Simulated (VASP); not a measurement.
Method: SCAN meta-GGA, VASP's PBE PAW potentials (set 64) (plane waves; VASP).

Input for VASP

### POSCAR
```
SnSe
1
    2.0970819982    -5.7975677713     0.0000000000
    2.0970819982     5.7975677713    -0.0000000000
    0.0000000000    -0.0000000000     4.1957766749
Sn Se
2 2
Direct
  0.8786504755   0.1213495245   0.2500000000
  0.1213495245   0.8786504755   0.7500000000
  0.6433246696   0.3566753304   0.2500000000
  0.3566753304   0.6433246696   0.7500000000
```

**INCAR**
```
# general
SYSTEM  = SnSe
PREC    = Accurate
ENCUT   = 400
LREAL   = .FALSE.
LASPH   = .TRUE.

# electronic loop
EDIFF   = 1E-6
NELM    = 100
ALGO    = Normal
LMAXMIX = 4
LMIXTAU = .TRUE.

# smearing
ISMEAR  = 0
SIGMA   = 0.05

# functional
METAGGA = SCAN

# ions
IBRION  = 2
NSW     = 60
ISIF    = 3
EDIFFG  = -0.02

# output
LWAVE   = .FALSE.
LCHARG  = .FALSE.
```

KPOINTS:
```
K-points
0
Gamma
  5 5 5
```

POTCAR, in this order: Sn_d Se (PBE.64 set). Program: vasp_std.

The resulting files:

File OSZICAR:
```
...
DAV:   4    -0.113420623777E+03   -0.12919E-03   -0.91787E-04  1328   0.301E-01    0.256E-02
DAV:   5    -0.113420599726E+03    0.24051E-04   -0.59815E-04  1312   0.238E-01    0.847E-03
DAV:   6    -0.113420628908E+03   -0.29182E-04   -0.25639E-04  1328   0.155E-01    0.684E-03
DAV:   7    -0.113420606254E+03    0.22654E-04   -0.45033E-05  1408   0.592E-02    0.480E-03
DAV:   8    -0.113420630635E+03   -0.24382E-04   -0.41429E-05  1328   0.576E-02    0.306E-03
DAV:   9    -0.113420628998E+03    0.16377E-05   -0.14298E-05  1328   0.359E-02    0.170E-03
DAV:  10    -0.113420625599E+03    0.33987E-05   -0.53936E-06  1408   0.243E-02    0.776E-04
DAV:  11    -0.113420624842E+03    0.75734E-06   -0.51807E-07   800   0.674E-03
   6 F= -.11342062E+03 E0= -.11342062E+03  d E =-.871089E-02
       N       E                     dE             d eps       ncg     rms          rms(c)
DAV:   1    -0.113423097498E+03   -0.24719E-02   -0.97498E-01  1296   0.633E+00    0.307E-01
DAV:   2    -0.113420445053E+03    0.26524E-02   -0.72282E-02  1600   0.222E+00    0.113E-01
DAV:   3    -0.113421209235E+03   -0.76418E-03   -0.74344E-03  1568   0.792E-01    0.723E-02
DAV:   4    -0.113421649970E+03   -0.44074E-03   -0.32507E-03  1328   0.580E-01    0.488E-02
DAV:   5    -0.113421456323E+03    0.19365E-03   -0.25788E-03  1312   0.499E-01    0.167E-02
DAV:   6    -0.113421423454E+03    0.32869E-04   -0.85084E-04  1296   0.287E-01    0.134E-02
DAV:   7    -0.113421349696E+03    0.73759E-04   -0.15485E-04  1368   0.109E-01    0.952E-03
DAV:   8    -0.113421417802E+03   -0.68106E-04   -0.14197E-04  1328   0.109E-01    0.532E-03
DAV:   9    -0.113421397317E+03    0.20485E-04   -0.42701E-05  1328   0.617E-02    0.282E-03
DAV:  10    -0.113421389287E+03    0.80304E-05   -0.20700E-05  1408   0.467E-02    0.127E-03
DAV:  11    -0.113421387516E+03    0.17710E-05   -0.27310E-06  1216   0.154E-02    0.107E-03
DAV:  12    -0.113421387640E+03   -0.12465E-06   -0.43829E-07   784   0.606E-03
   7 F= -.11342139E+03 E0= -.11342139E+03  d E =-.947369E-02
       N       E                     dE             d eps       ncg     rms          rms(c)
DAV:   1    -0.113421784516E+03   -0.39700E-03   -0.19692E-01  1296   0.278E+00    0.132E-01
DAV:   2    -0.113421664257E+03    0.12026E-03   -0.14145E-02  1608   0.101E+00    0.514E-02
DAV:   3    -0.113421645107E+03    0.19150E-04   -0.17307E-03  1472   0.382E-01    0.323E-02
DAV:   4    -0.113421667285E+03   -0.22178E-04   -0.82025E-04  1312   0.277E-01    0.222E-02
DAV:   5    -0.113421499183E+03    0.16810E-03   -0.45055E-04  1312   0.204E-01    0.712E-03
DAV:   6    -0.113421473964E+03    0.25219E-04   -0.17259E-04  1344   0.126E-01    0.547E-03
DAV:   7    -0.113421442213E+03    0.31752E-04   -0.29938E-05  1432   0.491E-02    0.404E-03
DAV:   8    -0.113421435993E+03    0.62198E-05   -0.78084E-06  1424   0.258E-02    0.286E-03
DAV:   9    -0.113421414607E+03    0.21386E-04   -0.11961E-05  1296   0.299E-02    0.107E-03
DAV:  10    -0.113421415336E+03   -0.72962E-06   -0.35032E-06  1232   0.202E-02
   8 F= -.11342142E+03 E0= -.11342142E+03  d E =-.950139E-02
       N       E                     dE             d eps       ncg     rms          rms(c)
DAV:   1    -0.113464703159E+03   -0.43289E-01   -0.22323E+00  1816   0.124E+01    0.852E-01
DAV:   2    -0.113431588127E+03    0.33115E-01   -0.11312E-01  1320   0.360E+00    0.476E-01
DAV:   3    -0.113444274707E+03   -0.12687E-01   -0.10370E-01  1336   0.313E+00    0.169E-01
DAV:   4    -0.113426156434E+03    0.18118E-01   -0.50965E-02  1296   0.240E+00    0.849E-02
DAV:   5    -0.113429168122E+03   -0.30117E-02   -0.14552E-02  1296   0.113E+00    0.434E-02
DAV:   6    -0.113427572133E+03    0.15960E-02   -0.18784E-02  1296   0.134E+00    0.311E-02
DAV:   7    -0.113426008158E+03    0.15640E-02   -0.56911E-03  1296   0.690E-01    0.191E-02
DAV:   8    -0.113426152988E+03   -0.14483E-03   -0.20283E-04  1688   0.149E-01    0.138E-02
DAV:   9    -0.113425946941E+03    0.20605E-03   -0.56844E-04  1296   0.212E-01    0.485E-03
DAV:  10    -0.113425944280E+03    0.26612E-05   -0.50670E-05  1456   0.668E-02    0.422E-03
DAV:  11    -0.113425945690E+03   -0.14099E-05   -0.90589E-06  1400   0.312E-02    0.259E-03
DAV:  12    -0.113425949653E+03   -0.39626E-05   -0.73833E-06  1272   0.209E-02    0.540E-04
DAV:  13    -0.113425948062E+03    0.15908E-05   -0.18744E-06  1112   0.133E-02    0.733E-04
DAV:  14    -0.113425948649E+03   -0.58744E-06   -0.60454E-07   696   0.651E-03
   9 F= -.11342595E+03 E0= -.11342595E+03  d E =-.453331E-02
       N       E                     dE             d eps       ncg     rms          rms(c)
DAV:   1    -0.113465221164E+03   -0.39273E-01   -0.21729E+00  1816   0.121E+01    0.835E-01
DAV:   2    -0.113432877195E+03    0.32344E-01   -0.10735E-01  1312   0.352E+00    0.467E-01
DAV:   3    -0.113445546280E+03   -0.12669E-01   -0.10088E-01  1320   0.308E+00    0.165E-01
DAV:   4    -0.113427840519E+03    0.17706E-01   -0.49542E-02  1296   0.237E+00    0.845E-02
DAV:   5    -0.113430664904E+03   -0.28244E-02   -0.13732E-02  1296   0.109E+00    0.430E-02
DAV:   6    -0.113429412065E+03    0.12528E-02   -0.18443E-02  1296   0.133E+00    0.303E-02
DAV:   7    -0.113427702780E+03    0.17093E-02   -0.58814E-03  1312   0.704E-01    0.184E-02
DAV:   8    -0.113427827266E+03   -0.12449E-03   -0.19262E-04  1672   0.144E-01    0.133E-02
DAV:   9    -0.113427637201E+03    0.19006E-03   -0.54911E-04  1312   0.207E-01    0.484E-03
DAV:  10    -0.113427636840E+03    0.36150E-06   -0.45113E-05  1448   0.620E-02    0.407E-03
DAV:  11    -0.113427638191E+03   -0.13506E-05   -0.77526E-06  1384   0.283E-02    0.251E-03
DAV:  12    -0.113427642382E+03   -0.41915E-05   -0.71111E-06  1224   0.202E-02    0.570E-04
DAV:  13    -0.113427640993E+03    0.13887E-05   -0.17937E-06  1136   0.127E-02    0.811E-04
DAV:  14    -0.113427641304E+03   -0.31088E-06   -0.52424E-07   688   0.580E-03
  10 F= -.11342764E+03 E0= -.11342764E+03  d E =-.622597E-02
       N       E                     dE             d eps       ncg     rms          rms(c)
DAV:   1    -0.113428186602E+03   -0.54561E-03   -0.30668E-02  1808   0.140E+00    0.100E-01
DAV:   2    -0.113427748169E+03    0.43843E-03   -0.19674E-03  1304   0.471E-01    0.564E-02
DAV:   3    -0.113427791449E+03   -0.43280E-04   -0.20569E-03  1312   0.411E-01    0.226E-02
DAV:   4    -0.113427580967E+03    0.21048E-03   -0.60578E-04  1312   0.247E-01    0.114E-02
DAV:   5    -0.113427637518E+03   -0.56551E-04   -0.87151E-05  1464   0.846E-02    0.524E-03
DAV:   6    -0.113427668501E+03   -0.30983E-04   -0.15515E-04  1296   0.128E-01    0.311E-03
DAV:   7    -0.113427656117E+03    0.12384E-04   -0.87886E-05  1296   0.905E-02    0.254E-03
DAV:   8    -0.113427656404E+03   -0.28640E-06   -0.83436E-06  1480   0.238E-02
  11 F= -.11342766E+03 E0= -.11342766E+03  d E =-.624107E-02
       N       E                     dE             d eps       ncg     rms          rms(c)
DAV:   1    -0.113428695904E+03   -0.10398E-02   -0.19114E-01  1368   0.294E+00    0.149E-01
DAV:   2    -0.113427956817E+03    0.73909E-03   -0.14755E-02  1312   0.107E+00    0.669E-02
DAV:   3    -0.113428009936E+03   -0.53119E-04   -0.30900E-03  1344   0.519E-01    0.383E-02
DAV:   4    -0.113428064850E+03   -0.54914E-04   -0.15670E-03  1296   0.415E-01    0.261E-02
DAV:   5    -0.113428019367E+03    0.45483E-04   -0.68801E-04  1312   0.264E-01    0.105E-02
DAV:   6    -0.113428075058E+03   -0.55691E-04   -0.42589E-04  1296   0.200E-01    0.683E-03
DAV:   7    -0.113428028491E+03    0.46567E-04   -0.12127E-04  1392   0.999E-02    0.336E-03
DAV:   8    -0.113428033393E+03   -0.49021E-05   -0.44093E-06  1392   0.191E-02    0.230E-03
DAV:   9    -0.113428038874E+03   -0.54807E-05   -0.97597E-06  1312   0.268E-02    0.133E-03
DAV:  10    -0.113428037170E+03    0.17036E-05   -0.34418E-06  1096   0.176E-02    0.515E-04
DAV:  11    -0.113428037314E+03   -0.14389E-06   -0.36460E-07   648   0.589E-03
  12 F= -.11342804E+03 E0= -.11342804E+03  d E =-.380910E-03
```

File OUTCAR:
```
------------------------ aborting loop because EDIFF is reached ----------------------------------------
  FORCE on cell =-STRESS in cart. coord.  units (eV):
  Direction    XX          YY          ZZ          XY          YZ          ZX
  --------------------------------------------------------------------------------------
  Total       -0.0064945      0.0021336      0.0500379      0.0000000      0.0000000      0.0000000
  in kB       -0.0965305      0.0317128      0.7437294      0.0000000      0.0000000      0.0000000
  external PRESSURE =       0.2263039 kB  Pullay stress =       0.0000000 kB
  volume of cell :      107.79
      direct lattice vectors                 reciprocal lattice vectors
     2.135820847 -5.948449018 -0.000000000     0.234102032 -0.084055524 -0.000000000
     2.135820847  5.948449018  0.000000000     0.234102032  0.084055524  0.000000000
     0.000000000 -0.000000000  4.242248749     0.000000000 -0.000000000  0.235724037
 POSITION                                       TOTAL-FORCE (eV/Angst)
 -----------------------------------------------------------------------------------
      2.13582     -4.45178      1.06056         0.000000      0.008984      0.000000
      2.13582      4.45178      3.18169         0.000000     -0.008984     -0.000000
      2.13582     -1.74531      1.06056         0.000000      0.011554      0.000000
      2.13582      1.74531      3.18169         0.000000     -0.011554     -0.000000
 -----------------------------------------------------------------------------------
    total drift:                               -0.000000     -0.000000     -0.000000
  FREE ENERGIE OF THE ION-ELECTRON SYSTEM (eV)
  ---------------------------------------------------
  free  energy   TOTEN  =      -113.4280373140 eV

  energy  without entropy=     -113.4280373140  energy(sigma->0) =     -113.42803731

 reached required accuracy - stopping structural energy minimisation
```
(Selected blocks of OUTCAR.)

File CONTCAR:
```
SnSe
   1.00000000000000
     2.1358208471933349   -5.9484490183014236   -0.0000000000000000
     2.1358208471933349    5.9484490183014236    0.0000000000000000
     0.0000000000000000   -0.0000000000000000    4.2422487492358467
  Sn              Se
     2     2
Direct
     0.8741964981036233    0.1258035018963766    0.2500000000000000
     0.1258035018963766    0.8741964981036233    0.7500000000000000
     0.6467029678691234    0.3532970321308767    0.2500000000000000
     0.3532970321308767    0.6467029678691234    0.7500000000000000
```

### OUTCAR
```
 val. band max:        5.0761271958   @ k =   0.4000   0.2000   0.0000

 cond. band min:       5.9547176197   @ k =   0.4000   0.4000   0.0000


 Fermi energy:         5.3233841059

 k-point     1 :       0.0000    0.0000    0.0000
  band No.  band energies     occupation
      1     -16.7854      2.00000
      2     -16.7811      2.00000
      3     -16.7750      2.00000
      4     -16.7749      2.00000
      5     -16.7644      2.00000
      6     -16.7516      2.00000
      7     -16.7394      2.00000
      8     -16.7256      2.00000
      9     -16.7255      2.00000
     10     -16.6978      2.00000
     11      -9.1793      2.00000
     12      -7.6250      2.00000
     13      -1.1555      2.00000
     14      -0.3912      2.00000
     15       0.1937      2.00000
     16       1.5426      2.00000
     17       1.8379      2.00000
     18       2.7369      2.00000
     19       3.3367      2.00000
     20       4.5946      2.00000
     21       9.1447      0.00000
     22       9.3215      0.00000
     23       9.5564      0.00000
     24      10.0156      0.00000

 k-point     2 :       0.2000   -0.0000    0.0000
  band No.  band energies     occupation
      1     -16.7825      2.00000
      2     -16.7797      2.00000
      3     -16.7778      2.00000
      4     -16.7766      2.00000
      5     -16.7576      2.00000
      6     -16.7491      2.00000
      7     -16.7402      2.00000
      8     -16.7301      2.00000
      9     -16.7231      2.00000
     10     -16.6995      2.00000
     11      -8.9624      2.00000
     12      -7.6621      2.00000
     13      -1.9404      2.00000
     14      -1.1433      2.00000
     15       0.4935      2.00000
     16       1.8928      2.00000
     17       2.4297      2.00000
     18       3.4983      2.00000
     19       3.8521      2.00000
     20       4.4885      2.00000
     21       7.5085      0.00000
     22       8.4311      0.00000
     23       9.1148      0.00000
     24       9.2078      0.00000
...
```

Energy and stress use the plane-wave basis of the starting cell. Unless said otherwise, spin-orbit coupling is left out, though it shifts the bands of the heavy elements here.

The structure comes from a measured SnSe entry (Cmcm) of the Crystallography Open Database, whose conditions weren't checked. This run relaxes it. Symmetry was kept, so distortions that lower it aren't found. The start is the result of an earlier pass.
